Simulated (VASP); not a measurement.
Calculation: vdW-DF2, VASP's PBE PAW potentials (set 64) (plane waves; VASP).

The input files of a VASP run:

KPOINTS:
```
k-points along high-symmetry lines
11
Line-mode
Reciprocal
  0.000000   0.000000   0.000000 ! GAMMA
 -0.000000   0.000000   0.500000 ! X

 -0.000000   0.000000   0.500000 ! X
 -0.500000   0.500000   0.500000 ! M

 -0.500000   0.500000   0.500000 ! M
  0.000000   0.000000   0.000000 ! GAMMA

  0.000000   0.000000   0.000000 ! GAMMA
  0.324380   0.324380  -0.324380 ! Z

 -0.324380   0.675620   0.324380 ! Z_0
 -0.500000   0.500000   0.500000 ! M

 -0.000000   0.000000   0.500000 ! X
  0.250000   0.250000   0.250000 ! P

  0.250000   0.250000   0.250000 ! P
  0.000000   0.500000  -0.000000 ! N

  0.000000   0.500000  -0.000000 ! N
  0.000000   0.000000   0.000000 ! GAMMA
```

**POSCAR**
```
Sn
1
   -3.1196121228     3.1196121228     1.6821927767
    3.1196121228    -3.1196121228     1.6821927767
    3.1196121228     3.1196121228    -1.6821927767
Sn
2
Direct
  0.2500000000   0.7500000000   0.5000000000
  0.0000000000   0.0000000000   0.0000000000
```

INCAR:
```
SYSTEM=Sn
PREC=Accurate; ENCUT=520; LREAL=.FALSE.
LASPH=.TRUE.; ICHARG=11
EDIFF=1E-7; NELM=100; ALGO=Normal
LMAXMIX=4
ISMEAR=0; SIGMA=0.05
GGA=ML; LUSE_VDW=.TRUE.; AGGAC=0.0
ZAB_VDW=-1.8867
LWAVE=.FALSE.; LCHARG=.FALSE.; LORBIT=11
```

POTCAR, in this order: Sn_d (PBE.64 set). Program: vasp_std. Read from the step before: CHGCAR.

The run wrote:

File OSZICAR:
```
       N       E                     dE             d eps       ncg     rms          rms(c)
DAV:   1     0.210108915694E+03    0.21011E+03   -0.15197E+04  3170   0.228E+03
DAV:   2     0.167686480148E+02   -0.19334E+03   -0.19126E+03  3176   0.443E+02
DAV:   3    -0.168681599187E+01   -0.18455E+02   -0.18248E+02  3746   0.143E+02
DAV:   4    -0.223775101587E+01   -0.55094E+00   -0.54988E+00  3522   0.267E+01
DAV:   5    -0.226001457560E+01   -0.22264E-01   -0.22262E-01  4328   0.495E+00
DAV:   6    -0.226057396423E+01   -0.55939E-03   -0.55938E-03  3632   0.635E-01
DAV:   7    -0.226060864570E+01   -0.34681E-04   -0.34682E-04  4528   0.135E-01
DAV:   8    -0.226060950163E+01   -0.85593E-06   -0.85585E-06  3728   0.184E-02
DAV:   9    -0.226060953695E+01   -0.35321E-07   -0.35792E-07  2608   0.338E-03
   1 F= -.22606095E+01 E0= -.22599842E+01  d E =-.125065E-02
```

**OUTCAR**
```
 val. band max:        6.0771035495   @ k =  -0.0500   0.0500   0.5000

 cond. band min:       6.1113704189   @ k =   0.0000   0.0000   0.3500



 k-point     1 :       0.0000    0.0000    0.0000
  band No.  band energies     occupation
      1     -15.5197      2.00000
      2     -15.4883      2.00000
      3     -15.4526      2.00000
      4     -15.4367      2.00000
      5     -15.3613      2.00000
      6     -15.3613      2.00000
      7     -15.3553      2.00000
      8     -15.3553      2.00000
      9     -15.3014      2.00000
     10     -15.2411      2.00000
     11      -3.9404      2.00000
     12       1.4591      2.00000
     13       4.4319      2.00000
     14       4.4319      2.00000
     15       9.7225      0.00000
     16      11.0049      0.00000
     17      11.0049      0.00000
     18      11.5564      0.00000

 k-point     2 :       0.0000    0.0000    0.0500
  band No.  band energies     occupation
      1     -15.5186      2.00000
      2     -15.4884      2.00000
      3     -15.4533      2.00000
      4     -15.4358      2.00000
      5     -15.3619      2.00000
      6     -15.3607      2.00000
      7     -15.3551      2.00000
      8     -15.3549      2.00000
      9     -15.3021      2.00000
     10     -15.2423      2.00000
     11      -3.9219      2.00000
     12       1.3663      2.00000
     13       4.4537      2.00000
     14       4.5000      2.00000
     15       9.8019      0.00000
     16      10.8134      0.00000
     17      10.9067      0.00000
     18      11.5546      0.00000

 k-point     3 :       0.0000    0.0000    0.1000
  band No.  band energies     occupation
      1     -15.5150      2.00000
      2     -15.4887      2.00000
      3     -15.4554      2.00000
      4     -15.4332      2.00000
      5     -15.3635      2.00000
      6     -15.3591      2.00000
      7     -15.3543      2.00000
      8     -15.3536      2.00000
      9     -15.3041      2.00000
     10     -15.2458      2.00000
...
```

The density is held fixed in this step, so its total energy and stress have no physical meaning. Unless said otherwise, spin-orbit coupling is left out, though it shifts the bands of the heavy elements here.

The compound is Sn in the beta structure, a metal: bands cross the Fermi level, so the "val. band max" and "cond. band min" lines only give the nearest sampled levels below and above it, not the edges of a gap. It was relaxed first, which changed the volume by +21 %.
